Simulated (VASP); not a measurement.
Level of theory: r2SCAN meta-GGA, VASP's PBE PAW potentials (set 64) (plane waves; VASP).

Gaps are without spin-orbit coupling.

| Property | Value |
|---|---|
| volume per atom | 21.01 Å^3/atom |
| band gap (over mesh and band path) | 1.77 eV |
| smallest direct gap (over mesh and band path) | 2.55 eV |

Problem. Which relaxed crystal gives these values?
A. CaSe, Fm-3m (225)
B. AlGaN2, P-4m2 (115)
C. MgBr2, P-3m1 (164)
D. PbO, P4/nmm (129)

Solution. D, PbO, P4/nmm (129)
